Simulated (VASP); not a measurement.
Method: PBEsol GGA, VASP's PBE PAW potentials (set 64) (plane waves; VASP).

A VASP calculation is set up with these files.

**POSCAR**
```
TiOs
1
    3.0596763066    -0.0000000000    -0.0000000000
   -0.0000000000     3.0596763066     0.0000000000
    0.0000000000     0.0000000000     3.0596763066
Os Ti
1 1
Direct
  0.0000000000   0.0000000000   0.0000000000
  0.5000000000   0.5000000000   0.5000000000
```

File KPOINTS:
```
k-points along high-symmetry lines
15
Line-mode
Reciprocal
  0.000000   0.000000   0.000000 ! GAMMA
  0.000000   0.500000   0.000000 ! X

  0.000000   0.500000   0.000000 ! X
  0.500000   0.500000   0.000000 ! M

  0.500000   0.500000   0.000000 ! M
  0.000000   0.000000   0.000000 ! GAMMA

  0.000000   0.000000   0.000000 ! GAMMA
  0.500000   0.500000   0.500000 ! R

  0.500000   0.500000   0.500000 ! R
  0.000000   0.500000   0.000000 ! X

  0.500000   0.500000   0.500000 ! R
  0.500000   0.500000   0.000000 ! M
```

**INCAR**
```
ALGO = Normal   # blocked Davidson
PREC = Accurate
SIGMA = 0.05   # width (eV)
LMAXMIX = 6   # l cut-off of mixed one-centre charges
GGA = PS
ICHARG = 11   # fixed density
ISMEAR = 0   # Gaussian
LREAL = .FALSE.
LWAVE = .FALSE.
SYSTEM = TiOs
LCHARG = .FALSE.
NELM = 100   # most electronic steps
LASPH = .TRUE.   # aspherical one-centre terms
EDIFF = 1E-7
ENCUT = 400   # plane-wave cut-off (eV)
LORBIT = 11   # lm-projected
```

POTCAR, in this order: Os Ti_sv (PBE.64 set). Program: vasp_std. Read from the step before: CHGCAR.

Output

**OSZICAR**
```
       N       E                     dE             d eps       ncg     rms          rms(c)
DAV:   1     0.150364880053E+03    0.15036E+03   -0.94290E+03  2600   0.139E+03
DAV:   2    -0.394585505328E+01   -0.15431E+03   -0.15077E+03  2652   0.398E+02
DAV:   3    -0.205578245608E+02   -0.16612E+02   -0.16190E+02  4554   0.113E+02
DAV:   4    -0.213788418438E+02   -0.82102E+00   -0.79402E+00  2806   0.198E+01
DAV:   5    -0.214097667552E+02   -0.30925E-01   -0.30922E-01  3818   0.337E+00
DAV:   6    -0.214103742454E+02   -0.60749E-03   -0.60749E-03  2758   0.370E-01
DAV:   7    -0.214103893007E+02   -0.15055E-04   -0.15054E-04  3938   0.504E-02
DAV:   8    -0.214103899534E+02   -0.65276E-06   -0.65391E-06  2600   0.620E-03
DAV:   9    -0.214103899973E+02   -0.43881E-07   -0.43860E-07  2036   0.104E-03
   1 F= -.21410390E+02 E0= -.21410092E+02  d E =-.595457E-03
```

File OUTCAR:
```
 val. band max:        9.9004931744   @ k =   0.4643   0.4643   0.0000

 cond. band min:       9.9648193063   @ k =   0.1786   0.5000   0.0000



 k-point     1 :       0.0000    0.0000    0.0000
  band No.  band energies     occupation
      1     -47.2066      2.00000
      2     -23.4564      2.00000
      3     -23.4564      2.00000
      4     -23.4564      2.00000
      5       0.8926      2.00000
      6       4.0893      2.00000
      7       4.0893      2.00000
      8       8.1596      2.00000
      9       8.1596      2.00000
     10       8.1596      2.00000
     11      11.4044      0.00000
     12      11.4044      0.00000
     13      13.3019      0.00000
     14      13.3019      0.00000

 k-point     2 :       0.0000    0.0357    0.0000
  band No.  band energies     occupation
      1     -47.2065      2.00000
      2     -23.4599      2.00000
      3     -23.4564      2.00000
      4     -23.4564      2.00000
      5       0.9208      2.00000
      6       4.1028      2.00000
      7       4.1114      2.00000
      8       8.1542      2.00000
      9       8.1542      2.00000
     10       8.1702      2.00000
     11      11.3749      0.00000
     12      11.4149      0.00000
     13      13.2335      0.00000
     14      13.2344      0.00000

 k-point     3 :       0.0000    0.0714    0.0000
  band No.  band energies     occupation
      1     -47.2054      2.00000
      2     -23.4700      2.00000
      3     -23.4562      2.00000
      4     -23.4562      2.00000
      5       1.0062      2.00000
      6       4.1435      2.00000
      7       4.1773      2.00000
      8       8.1384      2.00000
      9       8.1384      2.00000
     10       8.2020      2.00000
     11      11.2876      0.00000
     12      11.4460      0.00000
     13      13.0445      0.00000
     14      13.0445      0.00000

 k-point     4 :       0.0000    0.1071    0.0000
  band No.  band energies     occupation
      1     -47.2037      2.00000
...
```

The density is held fixed in this step, so its total energy and stress have no physical meaning. Unless said otherwise, spin-orbit coupling is left out, though it shifts the bands of the heavy elements here.

TiOs is a metal in this calculation. The "val. band max" and "cond. band min" lines only give the sampled levels just below and above the Fermi level, so their difference isn't a band gap.

The structure comes from a measured TiOs entry (Pm-3m) of the Crystallography Open Database, whose conditions weren't checked. It was relaxed first.
